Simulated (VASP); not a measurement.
These are LDA (Ceperley-Alder, Perdew-Zunger), VASP's LDA PAW potentials (set 64) (plane waves; VASP 6.6.1) values and carry that method's errors.

VASP ran on this input.

POSCAR:
```
Rb
8.3566160
  1.0000000000   0.0000000000   0.0000000000
  0.5000000000   0.8228988863   0.0000000000
  0.0000000000   0.0000000000   2.2709910327
Rb
4
Cartesian
  1.0000005000   0.5114884379   1.0362077884
  0.5000005000   0.2519411917   0.8376595844
  0.4999995000   0.2076840438   1.4333314483
  0.4999995000   0.7710356840   1.2347696184
```

### KPOINTS
```
kpoints
0
Gamma
 3 3 1
```

### INCAR
```
SYSTEM  =  Rb
PREC  =  Accurate; ENCUT  =  300; LREAL  =  .FALSE.
LASPH  =  .TRUE.
EDIFF  =  1E-6; NELM  =  100; ALGO  =  Normal
LMAXMIX  =  4
ISMEAR  =  -1; SIGMA  =  0.136
ISIF  =  2
LWAVE  =  .FALSE.; LCHARG  =  .FALSE.
```

POTCAR, in this order: Rb_sv (LDA.64 set). Program: vasp_std.

The cell holds a wide vacuum, so values per volume refer to the whole cell.

Task: What does the run give for the energy per atom (σ→0), largest force, band gap (on the k-mesh)?

Result: 
```json
{
  "energy per atom (σ→0)": "-0.788 eV/atom",
  "band gap (on the k-mesh)": "none (metal, semimetal or under 0.01 eV)",
  "largest_force": "0.150 eV/Å"
}
```

File OSZICAR:
```
...
DAV:  14    -0.331102597878E+01   -0.12876E-03   -0.43816E-05   206   0.126E-02    0.358E-03
DAV:  15    -0.331115223010E+01   -0.12625E-03   -0.21967E-05   136   0.605E-03    0.344E-03
DAV:  16    -0.331126619814E+01   -0.11397E-03   -0.25046E-05   136   0.790E-03    0.166E-03
DAV:  17    -0.331127953314E+01   -0.13335E-04   -0.81796E-06   148   0.407E-03    0.873E-04
DAV:  18    -0.331128240408E+01   -0.28709E-05   -0.89386E-06   130   0.118E-03    0.437E-04
DAV:  19    -0.331128666188E+01   -0.42578E-05   -0.89032E-06   136   0.122E-03    0.317E-04
DAV:  20    -0.331128747040E+01   -0.80852E-06   -0.59542E-06   142   0.658E-04
   1 F= -.33112875E+01 E0= -.31511178E+01  d E =-.320339E+00
```

The cell is a sheet with vacuum, built from a database entry that may be metastable or hypothetical.
